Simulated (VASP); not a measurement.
## Cobalt: structure and properties in VASP

What structure does Cobalt take at this level, and what are its properties? The steps: magnetic order: ferromagnetic, magnetic order: antiferromagnetic within the cell, magnetic order: antiferromagnetic, q = (0, 0, 1/2), magnetic order: antiferromagnetic, q = (1/2, 1/2, 1/2), magnetic order: antiferromagnetic, q = (1/2, 1/2, 0), the orders side by side, full relaxation (r2SCAN + rVV10), second relaxation, density, ELF and potential (r2SCAN + rVV10), band structure (r2SCAN + rVV10), total and projected DOS (r2SCAN + rVV10), vibrations at Γ (r2SCAN + rVV10) and optical spectrum (r2SCAN + rVV10). The start is a cell from a database of measured crystal structures.

Method: r2SCAN with rVV10, spin-polarised from a ferromagnetic start; plane waves and PAW (Co), in the first sound run; inputs show where later runs differ, in VASP 6.6.1.

## (1) Set-up

Symmetry: P6_3/mmc, No. 194, hexagonal system. Conventional cell: a = 2.507 Å, b = 2.507 Å, c = 4.070 Å, α = 90.00°, β = 90.00°, γ = 120.00°. Nearest to Co lie 12 Co at 2.50 to 2.51 Å.

## (2) Magnetic order: ferromagnetic

The properties of a magnet depend on its order, so a few collinear patterns are compared first on the cell as listed, beginning with all moments parallel. r2SCAN adds the kinetic-energy density, costs more than a GGA and is run with LASPH. LUSE_VDW switches on a nonlocal correlation term for dispersion.

File INCAR:

```
SYSTEM = Co
PREC = Accurate
ENCUT = 400
EDIFF = 1E-06
NELM = 100
ISMEAR = 1
SIGMA = 0.2
LREAL = .FALSE.
ALGO = Normal
METAGGA = R2SCAN
LUSE_VDW = .TRUE.
IVDW_NL = 2
BPARAM = 11.95
CPARAM = 0.0093
LASPH = .TRUE.
NBANDS = 19
ISPIN = 2
MAGMOM = 2 2
LMAXMIX = 4
LORBIT = 11
LWAVE = .FALSE.
LCHARG = .FALSE.
KPAR = 4
ISIF = 2
```

File POSCAR:

```
Co
1.0
    2.5074000000      0.0000000000      0.0000000000
   -1.2537000000      2.1714720974      0.0000000000
    0.0000000000      0.0000000000      4.0699000000
Co
2
Direct
    0.3333333333      0.6666666667      0.2500000000
    0.6666666667      0.3333333333      0.7500000000
```

File KPOINTS:

```
Automatic mesh
0
Gamma
10 10 6
0 0 0
```

Potentials, in the order of the species: Co (PBE family, release 64).

Launch:

```sh
$ mpirun -np 4 vasp_std
```

Output:

```text
[banner, memory and clock lines left out]
running    4 mpi-ranks, on    1 nodes
 distrk:  each k-point on    1 cores,    4 groups
 distr:  one band on    1 cores,    1 groups

 POSCAR found type information on POSCAR Co
 POSCAR found :  1 types and       2 ions
|                                                                             |
|               ----> ADVICE to this user running VASP <----                  |
|                                                                             |
|     You have switched on vdW-DFT.                                           |
|     This routine was written and supplied by Jiri Klimes. We recommend      |
|     that you carefully read and cite the following publications:            |
|       J. Klimes, D.R. Bowler, A. Michelides                                 |
|          J. Phys.: Cond Matt. 22 022201 (2010)                              |
|       J. Klimes, D.R. Bowler, A. Michelides                                 |
|          Phys. Rev. B. 83, 195131 (2011)                                    |
|     and references therein.                                                 |
|                                                                             |

|                                                                             |
|               ----> ADVICE to this user running VASP <----                  |
|                                                                             |
|     You enforced a specific xc type in the INCAR file but a different       |
|     [... a line on the potential file left out ...]
|     I HOPE YOU KNOW WHAT YOU ARE DOING!                                     |
|                                                                             |

 LDA part: xc-table for (None), standard interpolation
 POSCAR, INCAR and KPOINTS ok, starting setup
 FFT: planning ... GRIDC
 FFT: planning ... GRID_SOFT
 FFT: planning ... GRID
 WAVECAR not read
 entering main loop
       N       E                     dE             d eps       ncg     rms          rms(c)
Total rVV10 correction in eV:      0.4525558    21.1181612
Total rVV10 correction in eV:      0.4525558    21.1181612
Total rVV10 correction in eV:      0.4525558    21.1181612
Total rVV10 correction in eV:      0.4525558    21.1181612
DAV:   1     0.608635552350E+02    0.60864E+02   -0.72823E+03  4448   0.111E+03
DAV:   2    -0.275597755224E+02   -0.88423E+02   -0.79876E+02  4301   0.207E+02
DAV:   3    -0.311500578667E+02   -0.35903E+01   -0.34797E+01  4777   0.525E+01
DAV:   4    -0.312112025442E+02   -0.61145E-01   -0.61111E-01  5690   0.568E+00
DAV:   5    -0.312123615902E+02   -0.11590E-02   -0.11590E-02  4994   0.674E-01    0.173E+01
Total rVV10 correction in eV:      0.3999705    21.1181612
Total rVV10 correction in eV:      0.3999705    21.1181612
Total rVV10 correction in eV:      0.3999705    21.1181612
Total rVV10 correction in eV:      0.3999705    21.1181612
DAV:   6    -0.267943064681E+02    0.44181E+01   -0.15806E+01  4821   0.823E+01    0.109E+01
Total rVV10 correction in eV:      0.4141967    21.1181612
Total rVV10 correction in eV:      0.4141967    21.1181612
Total rVV10 correction in eV:      0.4141967    21.1181612
Total rVV10 correction in eV:      0.4141967    21.1181612
DAV:   7    -0.259883815900E+02    0.80592E+00   -0.20039E+00  5407   0.279E+01    0.506E+00
Total rVV10 correction in eV:      0.4121733    21.1181612
Total rVV10 correction in eV:      0.4121733    21.1181612
Total rVV10 correction in eV:      0.4121733    21.1181612
Total rVV10 correction in eV:      0.4121733    21.1181612
DAV:   8    -0.260071324410E+02   -0.18751E-01   -0.92809E-02  5253   0.231E+00    0.188E+00
Total rVV10 correction in eV:      0.4084259    21.1181612
Total rVV10 correction in eV:      0.4084259    21.1181612
Total rVV10 correction in eV:      0.4084259    21.1181612
Total rVV10 correction in eV:      0.4084259    21.1181612
DAV:   9    -0.259917435127E+02    0.15389E-01   -0.16057E-02  5847   0.132E+00    0.672E-01
Total rVV10 correction in eV:      0.4061802    21.1181612
Total rVV10 correction in eV:      0.4061802    21.1181612
Total rVV10 correction in eV:      0.4061802    21.1181612
Total rVV10 correction in eV:      0.4061802    21.1181612
DAV:  10    -0.259888152541E+02    0.29283E-02   -0.46603E-03  6251   0.119E+00    0.145E-01
Total rVV10 correction in eV:      0.4061176    21.1181612
Total rVV10 correction in eV:      0.4061176    21.1181612
Total rVV10 correction in eV:      0.4061176    21.1181612
Total rVV10 correction in eV:      0.4061176    21.1181612
DAV:  11    -0.259889211484E+02   -0.10589E-03   -0.53528E-04  5700   0.292E-01    0.103E-01
Total rVV10 correction in eV:      0.4060960    21.1181612
Total rVV10 correction in eV:      0.4060960    21.1181612
Total rVV10 correction in eV:      0.4060960    21.1181612
Total rVV10 correction in eV:      0.4060960    21.1181612
DAV:  12    -0.259889695199E+02   -0.48372E-04   -0.33736E-05  5444   0.740E-02    0.651E-02
Total rVV10 correction in eV:      0.4061174    21.1181612
Total rVV10 correction in eV:      0.4061174    21.1181612
Total rVV10 correction in eV:      0.4061174    21.1181612
Total rVV10 correction in eV:      0.4061174    21.1181612
DAV:  13    -0.259889912162E+02   -0.21696E-04   -0.26332E-05  5393   0.621E-02    0.147E-02
Total rVV10 correction in eV:      0.4061175    21.1181612
Total rVV10 correction in eV:      0.4061175    21.1181612
Total rVV10 correction in eV:      0.4061175    21.1181612
Total rVV10 correction in eV:      0.4061175    21.1181612
DAV:  14    -0.259889952063E+02   -0.39901E-05   -0.33729E-06  4570   0.171E-02    0.686E-03
Total rVV10 correction in eV:      0.4061277    21.1181612
Total rVV10 correction in eV:      0.4061277    21.1181612
Total rVV10 correction in eV:      0.4061277    21.1181612
Total rVV10 correction in eV:      0.4061277    21.1181612
DAV:  15    -0.259889953422E+02   -0.13588E-06   -0.31148E-07  2540   0.673E-03
Total rVV10 correction in eV:      0.4061327    21.1181612
Total rVV10 correction in eV:      0.4061327    21.1181612
Total rVV10 correction in eV:      0.4061327    21.1181612
Total rVV10 correction in eV:      0.4061327    21.1181612
Total rVV10 correction in eV:      0.4061312    21.1181612
Total rVV10 correction in eV:      0.4061312    21.1181612
Total rVV10 correction in eV:      0.4061312    21.1181612
Total rVV10 correction in eV:      0.4061312    21.1181612
   1 F= -.25988995E+02 E0= -.25988147E+02  d E =-.254629E-02  mag=     3.4771
```

It took 1.9 min on 4 MPI ranks of AMD EPYC 7R43, shared host; peak memory 0.62 GiB.

Lines that name or quote the potential files are left out of all logs, and their timing lines are given in words.

Parts of OUTCAR (step 2):

```text
ion  position               nearest neighbor table
   1  0.333  0.667  0.250-   2 2.50   2 2.50   2 2.50   2 2.50   2 2.50   2 2.50
   2  0.667  0.333  0.750-   1 2.50   1 2.50   1 2.50   1 2.50   1 2.50   1 2.50

  LATTYP: Found a hexagonal cell.
 ALAT       =     2.5074000000
 C/A-ratio  =     1.6231554598

 Subroutine GETGRP returns: Found 24 space group operations
 (whereof 12 operations were pure point group operations)

The static configuration has the point symmetry D_3d.
 The point group associated with its full space group is D_6h.

 Found     56 irreducible k-points:

   k-points           NKPTS =     56   k-points in BZ     NKDIM =     56   number of bands    NBANDS=     19

   dimension x,y,z NGX =    16 NGY =   16 NGZ =   28
   dimension x,y,z NGXF=    32 NGYF=   32 NGZF=   56

   ENCUT  =  400.0 eV  29.40 Ry    5.42 a.u.   4.09  4.09  6.64*2*pi/ulx,y,z

   NELECT =      18.0000    total number of electrons

 k-points in reciprocal lattice and weights: Automatic mesh
   0.00000000  0.00000000  0.00000000       0.002
   0.10000000  0.00000000  0.00000000       0.010
   0.20000000  0.00000000  0.00000000       0.010
   0.30000000  0.00000000  0.00000000       0.010
   0.40000000  0.00000000  0.00000000       0.010
   0.50000000  0.00000000  0.00000000       0.005
   0.10000000  0.10000000  0.00000000       0.010
   0.20000000  0.10000000  0.00000000       0.020
   0.30000000  0.10000000  0.00000000       0.020
[...]
0.40000000  0.20000000  0.50000000       0.010
   0.30000000  0.30000000  0.50000000       0.010

 average (electrostatic) potential at core
       1 -83.5077       2 -83.5077

 E-fermi :  10.0376

 spin component 1
 k-point     1 :       0.0000    0.0000    0.0000
  band No.  band energies     occupation
    ...
      8       7.3045      1.00000
      9       7.3047      1.00000
     10       8.3450      1.00000
     11       8.3451      1.00000
     12       9.7464      1.02956
     13      15.9510      0.00000
     14      32.5606      0.00000
     15      34.9229      0.00000
     16      34.9231      0.00000
     17      35.6596      0.00000
    ...

 k-point     2 :       0.1000    0.0000    0.0000
  band No.  band energies     occupation
    ...
      7       7.0978      1.00000
      8       7.1364      1.00000
      9       7.2115      1.00000
     10       7.6117      1.00000
     11       8.3828      1.00000
     12      10.9390     -0.00000
     13      16.0301      0.00000
     14      29.6475      0.00000
     15      32.2369      0.00000
     16      32.6458      0.00000
    ...

 k-point     3 :       0.2000    0.0000    0.0000
  band No.  band energies     occupation
    ...
      7       7.2289      1.00000
      8       7.2933      1.00000
      9       7.3090      1.00000
     10       7.5112      1.00000
     11       8.4541      1.00000
     12      12.9257     -0.00000
     13      16.3102      0.00000
     14      24.8498      0.00000
     15      29.4357      0.00000
     16      31.3581      0.00000
    ...

 k-point     4 :       0.3000    0.0000    0.0000
  band No.  band energies     occupation
    ...
      7       7.0036      1.00000
      8       7.8589      1.00000
      9       7.9720      1.00000
     10       8.0083      1.00000
     11       8.5101      1.00000
     12      15.2338      0.00000
     13      16.7502      0.00000
     14      20.5900      0.00000
     15      27.1780      0.00000
     16      28.2547      0.00000
    ...

 k-point     5 :       0.4000    0.0000    0.0000
  band No.  band energies     occupation
    ...
      7       7.0198      1.00000
      8       8.3351      1.00000
      9       8.4608      1.00000
     10       8.5397      1.00000
     11       9.2416      1.00000
     12      15.3014      0.00000
     13      17.7484      0.00000
     14      19.3500      0.00000
     15      24.7094      0.00000
     16      25.6672      0.00000
    ...

 k-point     6 :       0.5000    0.0000    0.0000
  band No.  band energies     occupation
    ...
      6       7.0130      1.00000
      7       7.1230      1.00000
      8       8.5152      1.00000
      9       8.5484      1.00000
     10       8.6552      1.00000
     11      10.8477     -0.00000
     12      12.9527     -0.00000
     13      19.5867      0.00000
     14      20.3226      0.00000
     15      22.5325      0.00000
    ...

  Total       -1.7393510     -1.7393510     -1.4538900      0.0000000     -0.0000000     -0.0000000
  in kB     -125.7581703   -125.7581703   -105.1188270      0.0000000     -0.0000000     -0.0000000
  external PRESSURE =    -118.8783892 kB  Pullay stress =       0.0000000 kB

  energy-cutoff  :      400.00
  volume of cell :       22.16
      direct lattice vectors                 reciprocal lattice vectors
     2.507400000  0.000000000  0.000000000     0.398819494  0.230258542  0.000000000
    -1.253700000  2.171472097  0.000000000     0.000000000  0.460517085  0.000000000
     0.000000000  0.000000000  4.069900000     0.000000000  0.000000000  0.245706283

 POSITION                                       TOTAL-FORCE (eV/Angst)
 -----------------------------------------------------------------------------------
     -0.00000      1.44765      1.01747        -0.000000      0.000000      0.000000
      1.25370      0.72382      3.05242         0.000000     -0.000000      0.000000
 -----------------------------------------------------------------------------------
    total drift:                                0.000000      0.000000     -0.000000

  FREE ENERGIE OF THE ION-ELECTRON SYSTEM (eV)
  ---------------------------------------------------
  free  energy   TOTEN  =       -25.9889953422 eV

  energy  without entropy=      -25.9864490520  energy(sigma->0) =      -25.98814658

 total charge
# of ion       s       p       d       tot
------------------------------------------
    1        0.501   0.543   7.207   8.250
    2        0.501   0.543   7.207   8.250
--------------------------------------------------
tot          1.002   1.085  14.413  16.500

 magnetization (x)
# of ion       s       p       d       tot
------------------------------------------
    1       -0.014  -0.088   1.914   1.813
    2       -0.014  -0.088   1.914   1.813
--------------------------------------------------
tot         -0.028  -0.175   3.829   3.625

[... 6 further parts left out ...]
```

The k-mesh is coarse for a metal. SCAN-type functionals tend to overstate the moments of itinerant magnets. The PAW data sets were made with PBE, which is usual practice but a small mismatch for other functionals. At this level the cell is under a tension of 11.9 GPa, so at these settings it is away from equilibrium.

Numbers from this step:

| Item | Value |
| --- | --- |
| SCF cycles | 15 |
| electrons | 18 |
| bands | 19 |
| irreducible k-points | 56 |
| symmetry operations | 24 |
| free energy (TOTEN) | -25.99 eV |
| energy at zero smearing | -25.99 eV |
| Fermi energy | 10.04 eV |
| pressure | -11.89 GPa |
| moment of the cell, from the last line of the log | 3.477 μB |
| metallic | yes |

Spin moment in the PAW sphere by atom:

```tsv
atom	spin moment in the PAW sphere (μB)
Co1	1.81
Co2	1.81
```

The run ends ferromagnetic with a largest moment of 1.81 μB, and the mesh shows no gap.

(Continued in part 2 of 10.)

[Lines on the potential files, build, host, timing and source positions are cut from VASP's logs without a mark.]

[Logs are printed without paths, hosts, clocks, repeated set-up lines and the standing remarks that a program may print on its own settings, such as how far it seeks lower states.]

[Hosts, paths, dates, database ids (printed as entryN), source tags and the programs' standing remarks are cut or masked in the printed files.]

[A measured line is paired with the nearest computed mode of its activity, which favours agreement.]

[In band tables of VASP the shares of atoms and orbitals are scaled to a sum of 1 inside the atoms' spheres.]
